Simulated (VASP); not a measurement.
Input:

```xyz
5
Lattice="6.0249 0.0000 0.0000 0.0000 6.0249 0.0000 0.0000 0.0000 6.0249" Properties=species:S:1:pos:R:3 pbc="T T T"
Cs     3.0124     3.0124     3.0124
Sn     0.0000     0.0000     0.0000
I      3.0124     0.0000     0.0000
I      0.0000     3.0124     0.0000
I      0.0000     0.0000     3.0124
```

Method: LDA (Ceperley-Alder, Perdew-Zunger), VASP's LDA PAW potentials (set 64) (plane waves; VASP 6.6.1). Settings: 400 eV cut-off, 4×4×4 Γ-centred mesh, Gaussian smearing of 0.010 eV, potentials Cs_sv Sn_d I.

At this level the cell came out without a gap, with partly filled levels at the zone corner, so its static dielectric constant and Born charges aren't meaningful; the run serves only as a guide to cost.

Question: The job: CsSnI3 (space group Pm-3m), 5 atoms, LDA, DFPT for ε and Born charges (no phonon modes), 400 eV, 4×4×4 Γ-centred mesh. Roughly how much core time does it take on a busy server core?

Answer: About 10 core-minutes (one run on a shared machine, a rough figure). It had 10 irreducible k-points, 26 bands, up to 4012 plane waves and 149 electronic steps.

The structure comes from a computed database's CsSnI3 entry (Pm-3m); how it stands against other phases isn't given here. It was relaxed first, which changed the volume by -12 %.
